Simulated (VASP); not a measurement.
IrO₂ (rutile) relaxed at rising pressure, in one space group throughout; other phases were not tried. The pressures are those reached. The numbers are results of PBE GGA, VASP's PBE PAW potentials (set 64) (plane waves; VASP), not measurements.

```
P (GPa)  V (Å³/atom)  k-mesh
-------  -----------  ------
0.03          10.948  7×7×10
4.90          10.756  7×7×10
9.91          10.577  7×7×10
19.99         10.261  7×7×10
30.00          9.991  7×7×10
```

Task: Fit an equation of state and predict the volume at 45.04 GPa.

Result: Least squares on the third-order Birch-Murnaghan form, P = (3B0/2)(y⁷ − y⁵)[1 + (3/4)(B′ − 4)(y² − 1)] with y = (V0/V)^(1/3), gives V0 = 10.949 Å³/atom, B0 = 265 GPa and B′ = 4.7, and so 9.647 Å³/atom. The run gave 9.646 Å³/atom, -0.0 % from the fit.

Pressures at which the relaxation failed are left out.

The compound is IrO2 in the rutile structure.
